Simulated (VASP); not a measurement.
# LiGeN (R3m) in VASP: notebook, part 2 of 2

VASP 6.6.1. The steps go on from the part before.

## (3) Relaxation of cell and atoms, PBE

This run uses another cell than the first one, of 12.60 Å³/atom, 1.003 times its volume.

File INCAR:

```
SYSTEM = LiGeN
ALGO = Normal
EDIFF = 1E-7
EDIFFG = -0.005
ENCUT = 520
GGA = PE
IBRION = 2
ISIF = 3
ISMEAR = 0
KPAR = 2
LASPH = .TRUE.
LCHARG = .FALSE.
LREAL = .FALSE.
LWAVE = .FALSE.
NELM = 120
NSW = 60
POTIM = 0.3
PREC = Accurate
SIGMA = 0.03
```

File KPOINTS:

```
k-points
0
G
  10 10 10
  0 0 0
```

File POSCAR:

```
LiGeN                                   
1.0
    1.5040741780      0.8683776304      4.8227763248
   -1.5040741780      0.8683776304      4.8227763248
    0.0000000000     -1.7367552709      4.8227763248
  Li              Ge              N             
     1     1     1
Direct
     0.0031706373261510    0.0031706373261510    0.0031706373261511
     0.5106618579891405    0.5106618579891405    0.5106618579891414
     0.2469562546847118    0.2469562546847118    0.2469562546847108
```

Potentials or basis: VASP PAW PBE potentials, release 64 (Li_sv, Ge_d, N).

Started as:

```console
cat potpaw_PBE.64/Li_sv/POTCAR potpaw_PBE.64/Ge_d/POTCAR potpaw_PBE.64/N/POTCAR > POTCAR
mpirun -np 2 vasp_std > vasp.out
```

OUTCAR:

```text
SYSTEM = LiGeN
   EDIFF = 1E-7
   EDIFFG = -0.005
   ENCUT = 520
   GGA = PE
   IBRION = 2
   ISIF = 3
   ISMEAR = 0
   LASPH = .TRUE.
   LREAL = .FALSE.
   NELM = 120
   NSW = 60
   POTIM = 0.3
   PREC = Accurate

 ion  position               nearest neighbor table
   1  0.003  0.003  0.003-   3 2.17   3 2.17   3 2.17
   2  0.511  0.511  0.511-   3 2.01   3 2.01   3 2.01
   3  0.247  0.247  0.247-   2 2.01   2 2.01   2 2.01   1 2.17   1 2.17   1 2.17

  LATTYP: Found a trigonal (rhomboedric) cell.
 ALAT       =     5.1259623800
 COS(alpha) =     0.8278061332

  Lattice vectors:

 A1 = (   1.5040741780,   0.8683776304,   4.8227763248)
 A2 = (  -1.5040741780,   0.8683776304,   4.8227763248)
 A3 = (   0.0000000000,  -1.7367552709,   4.8227763248)

Analysis of symmetry for initial positions (statically):
=====================================================================
 Subroutine PRICEL returns:
 Original cell was already a primitive cell.

 Routine SETGRP: Setting up the symmetry group for a
 trigonal (rhombohedral) supercell.

 Subroutine GETGRP returns: Found  6 space group operations
 (whereof  6 operations were pure point group operations)
 out of a pool of 12 trial point group operations.

The static configuration has the point symmetry C_3v.

Analysis of symmetry for dynamics (positions and initial velocities):
=====================================================================
[... 315 lines left out ...]
  ext. energy  EPLUGINS =         0.00000000
  ---------------------------------------------------
  free energy    TOTEN  =       -15.61571246 eV

  energy without entropy =      -15.61571246  energy(sigma->0) =      -15.61571246

 E-fermi :   4.7484     XC(G=0): -10.2814

 val. band max:        4.5243588676   @ k =  -0.3000   0.5000   0.3000
 cond. band min:       6.0875428158   @ k =  -0.4000  -0.4000   0.1000
 fundamental gap:      1.5631839482
 Fermi energy:         4.7483978481

 k-point     1 :       0.0000    0.0000    0.0000
  band No.  band energies     occupation
      1     -40.8487      2.00000
      2     -19.4948      2.00000
      3     -19.4948      2.00000
      4     -19.3874      2.00000
      5     -19.3525      2.00000
      6     -19.3525      2.00000
      7     -11.9556      2.00000
      8      -2.5213      2.00000
      9       2.0542      2.00000
     10       3.4392      2.00000
     11       3.4392      2.00000
     12       7.9751      0.00000
     13      11.6217      0.00000
     14      12.7998      0.00000
[... 401 lines left out ...]
      2     -19.5389      2.00000
      3     -19.4265      2.00000
      4     -19.4063      2.00000
      5     -19.3656      2.00000
      6     -19.3241      2.00000
      7     -10.1107      2.00000
      8      -2.8349      2.00000
      9      -0.0038      2.00000
     10       1.5586      2.00000
     11       3.6917      2.00000
     12       7.1595      0.00000
     13      10.2815      0.00000
     14      11.4025      0.00000
     15      12.2236      0.00000

 [... further k-points ...]

------------------------ aborting loop because EDIFF is reached ----------------------------------------

  FORCE on cell =-STRESS in cart. coord.  units (eV):
  Direction    XX          YY          ZZ          XY          YZ          ZX
  --------------------------------------------------------------------------------------
  -------------------------------------------------------------------------------------
  Total        0.0019280      0.0019280     -0.0010371      0.0000000      0.0000000      0.0000000
  in kB        0.0817596      0.0817596     -0.0439775      0.0000000      0.0000000      0.0000000
  external PRESSURE =       0.0398473 kB  Pullay stress =       0.0000000 kB
[... 18 lines left out ...]
  FREE ENERGIE OF THE ION-ELECTRON SYSTEM (eV)
  ---------------------------------------------------
  free  energy   TOTEN  =       -15.6157124600 eV

  energy  without entropy=      -15.6157124600  energy(sigma->0) =      -15.61571246

 reached required accuracy - stopping structural energy minimisation
```

OSZICAR:

```text
N       E                     dE             d eps       ncg     rms          rms(c)
DAV:   1     0.136421192339E+03    0.13642E+03   -0.11204E+04  3600   0.327E+03
DAV:   2    -0.217385168562E+01   -0.13860E+03   -0.13480E+03  3991   0.522E+02
DAV:   3    -0.173582771440E+02   -0.15184E+02   -0.15159E+02  4495   0.122E+02
[... 28 lines left out ...]
DAV:   4    -0.156157117338E+02    0.74797E-08   -0.18676E-07  2891   0.417E-03
   4 F= -.15615712E+02 E0= -.15615712E+02  d E =-.510441E-05
       N       E                     dE             d eps       ncg     rms          rms(c)
DAV:   1    -0.156157124394E+02   -0.69815E-06   -0.70603E-05  3480   0.717E-02    0.182E-03
DAV:   2    -0.156157124777E+02   -0.38290E-07   -0.10547E-06  4516   0.106E-02    0.893E-04
DAV:   3    -0.156157124600E+02    0.17678E-07   -0.45775E-08  1768   0.292E-03
   5 F= -.15615712E+02 E0= -.15615712E+02  d E =-.726242E-06
```

CONTCAR:

```text
LiGeN
   1.00000000000000
     1.5038841999276649    0.8682679465086095    4.8224508628936729
    -1.5038841999276649    0.8682679465086095    4.8224508628936729
     0.0000000000000000   -1.7365359031152618    4.8224508628935503
  Li              Ge              N
     1     1     1
Direct
     0.0031254994633043    0.0031254994633043    0.0031254994633043
     0.5106655676799959    0.5106655676799959    0.5106655676799959
     0.2469976828567029    0.2469976828567029    0.2469976828567030

  0.00000000E+00  0.00000000E+00  0.00000000E+00
  0.00000000E+00  0.00000000E+00  0.00000000E+00
  0.00000000E+00  0.00000000E+00  0.00000000E+00
```

Run time: 87 s. Hardware: 2 MPI ranks of Intel Xeon Platinum 8488C (Sapphire Rapids), shared host; peak memory 0.27 GiB.

The run converged, but some of its settings lie outside the range that counts as converged, so its numbers aren't taken as properties of the crystal.

Results:

```yaml
Free_energy: -15.6157 eV
Relaxed_volume: 12.59 Å³/atom
Relaxed_cell: a = 5.126 Å, b = 5.126 Å, c = 5.126 Å, α = 34.12°, β = 34.12°, γ = 34.12°
Space_group_after_relaxing_to_0.05_Å: R3m (No. 160)
Energy_gained_by_relaxing: 0.0 meV/atom
Ionic_steps: 5
Largest_force_after_relaxing: 0.004 eV/Å
Band_gap_on_the_k_mesh: 1.56 eV, indirect (least direct gap 2.39 eV)
```

Caveat: the cutoff is under 1.25 times the usual one of these potentials, so pressure, stress and relaxed cells hold a basis-set (Pulay) error.

## (4) Single point, r2SCAN

This run uses another cell than the first one, of 12.59 Å³/atom, 1.002 times its volume.

File INCAR:

```
SYSTEM = LiGeN
ALGO = Normal
EDIFF = 1E-6
ENCUT = 520
ISIF = 2
ISMEAR = 0
KPAR = 2
LASPH = .TRUE.
LCHARG = .FALSE.
LMIXTAU = .TRUE.
LREAL = .FALSE.
LWAVE = .FALSE.
METAGGA = R2SCAN
NBANDS = 18
NELM = 150
PREC = Accurate
SIGMA = 0.03
```

KPOINTS is that of step 3.

File POSCAR:

```
LiGeN                                   
1.0
    1.5038841999      0.8682679465      4.8224508629
   -1.5038841999      0.8682679465      4.8224508629
    0.0000000000     -1.7365359031      4.8224508629
  Li              Ge              N             
     1     1     1
Direct
     0.0031254994633043    0.0031254994633043    0.0031254994633043
     0.5106655676799959    0.5106655676799959    0.5106655676799959
     0.2469976828567029    0.2469976828567029    0.2469976828567030
```

Started as:

```console
cat potpaw_PBE.64/Li_sv/POTCAR potpaw_PBE.64/Ge_d/POTCAR potpaw_PBE.64/N/POTCAR > POTCAR
mpirun -np 2 vasp_std > vasp.out
```

It took 4.9 min on 2 MPI ranks of Intel Xeon Platinum 8488C (Sapphire Rapids), shared host; peak memory 0.3 GiB.

Results (log left out):

| Item | Value |
| --- | --- |
| Free energy | -26.5169 eV |
| Largest force | 0.411 eV/Å |
| Band gap on the k mesh | 1.87 eV, indirect (least direct gap 2.71 eV) |

Forces in eV/Å, atoms in the order of the input:
```
Li   0.000  0.000 -0.056
Ge   0.000  0.000  0.411
N    0.000  0.000 -0.355
```

Levels at points of the mesh, in eV from the valence-band top:
| k point | band 9 | band 10 | band 11 | band 12 | band 13 | band 14 |
| --- | --- | --- | --- | --- | --- | --- |
| (0.00, 0.00, 0.00) | -2.45 | -1.12 | -1.12 | 3.97 | 7.88 | 8.82 |
| (0.50, 0.00, 0.00) | -3.89 | -2.74 | -1.23 | 2.38 | 5.45 | 5.84 |
| (0.50, 0.50, 0.00) | -4.29 | -2.78 | -1.00 | 1.87 | 6.19 | 8.49 |
| (0.50, 0.50, 0.50) | -1.14 | -1.14 | -0.43 | 2.93 | 7.37 | 8.94 |

Caveat: the cutoff is under 1.25 times the usual one of these potentials, so pressure, stress and relaxed cells hold a basis-set (Pulay) error; the PAW data sets were made with another functional, which shifts forces and pressure a little.
